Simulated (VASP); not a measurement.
Method: PBE GGA, VASP's PBE PAW potentials (set 64) (plane waves; VASP).

VASP ran on this input.

### INCAR
```
ALGO  =  Normal
EDIFF  =  1E-7
ENCUT  =  520
GGA  =  PE
ISIF  =  2
ISMEAR  =  0
LASPH  =  .TRUE.
LCHARG  =  .FALSE.
LMAXMIX  =  4
LREAL  =  .FALSE.
LWAVE  =  .FALSE.
NELM  =  100
PREC  =  Accurate
SIGMA  =  0.05
SYSTEM  =  ZnTe
```

**KPOINTS**
```
Automatic mesh
0
Gamma
7 7 7
0 0 0
```

POSCAR:
```
ZnTe
1
    0.0000000000     3.1525672166     3.1525672166
    3.1525672166     0.0000000000     3.1525672166
    3.1525672166     3.1525672166     0.0000000000
Zn Te
1 1
Direct
  0.0000000000   0.0000000000   0.0000000000
  0.2500000000   0.2500000000   0.2500000000
```

POTCAR, in this order: Zn Te (PBE.64 set). Program: vasp_std.

Unless said otherwise, spin-orbit coupling is left out, though it shifts the bands of the heavy elements here.

Task: Predict the energy per atom (σ→0), pressure, band gap (on the k-mesh).

Result: 
```json
{
 "energy per atom (σ→0)": "-2.580 eV/atom",
 "band gap (on the k-mesh)": "0.81 eV",
 "pressure": "-2.21 GPa"
}
```

File OSZICAR:
```
...
DAV:   9    -0.515973993843E+01   -0.27456E-03   -0.10253E-03   560   0.295E-01    0.111E-01
DAV:  10    -0.515976147871E+01   -0.21540E-04   -0.70611E-05   635   0.827E-02    0.814E-02
DAV:  11    -0.515981420554E+01   -0.52727E-04   -0.83273E-05   555   0.624E-02    0.457E-02
DAV:  12    -0.515981458249E+01   -0.37695E-06   -0.32165E-06   673   0.299E-02    0.162E-02
DAV:  13    -0.515981507635E+01   -0.49385E-06   -0.26835E-07   569   0.631E-03    0.915E-03
DAV:  14    -0.515981576623E+01   -0.68988E-06   -0.94835E-07   540   0.541E-03    0.143E-03
DAV:  15    -0.515981576880E+01   -0.25723E-08   -0.12192E-08   430   0.929E-04
   1 F= -.51598158E+01 E0= -.51598158E+01  d E =-.348383E-14
```

The compound is ZnTe in the zinc blende structure. This cell is one point of a volume scan, at 1.06 of the reference volume.
